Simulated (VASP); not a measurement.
OSZICAR of a VASP run on Cs (bcc):

File OSZICAR:
```
       N       E                     dE             d eps       ncg     rms          rms(c)
DAV:   1     0.419578437795E+02    0.41958E+02   -0.42114E+03  1152   0.911E+02
DAV:   2     0.168159314668E+01   -0.40276E+02   -0.39743E+02  1544   0.133E+02
DAV:   3     0.408667561715E+00   -0.12729E+01   -0.12556E+01  1352   0.288E+01
DAV:   4     0.404446166991E+00   -0.42214E-02   -0.42172E-02  1824   0.178E+00
DAV:   5     0.404443479320E+00   -0.26877E-05   -0.26877E-05  1456   0.320E-02    0.104E+00
DAV:   6     0.457128495285E+00    0.52685E-01   -0.68651E-02  1240   0.156E+00    0.490E-01
DAV:   7     0.473197851410E+00    0.16069E-01   -0.57056E-02  1296   0.144E+00    0.127E-01
DAV:   8     0.473172431909E+00   -0.25420E-04   -0.45893E-04  1560   0.191E-01    0.148E-02
DAV:   9     0.473171320891E+00   -0.11110E-05   -0.54684E-06  1816   0.222E-02    0.711E-03
DAV:  10     0.473178846602E+00    0.75257E-05   -0.14846E-06  1312   0.127E-02    0.121E-03
DAV:  11     0.473178640143E+00   -0.20646E-06   -0.78838E-08   784   0.214E-03
   1 F= 0.26862076E+01 E0= 0.26866211E+01  d E =0.268621E+01
```

Which electronic solver shows in the log?

It is blocked Davidson (ALGO = Normal, or the opening steps of other solvers). The INCAR had ALGO = Normal.

Can the final energy be trusted as converged?

The run converged. It stopped with EDIFF = 1E-6, NELM = 100, NSW = 40 and EDIFFG = -0.02 after 1 ionic step (PBE GGA, plane waves, VASP's PBE PAW potentials (set 64)).

The element is Cs, held in the bcc structure, which is not its stable phase at this pressure. The run itself is a relaxation under an external pressure of 10 GPa, so F in the last line is the enthalpy, with the pV term included, and not the energy of the last electronic step.
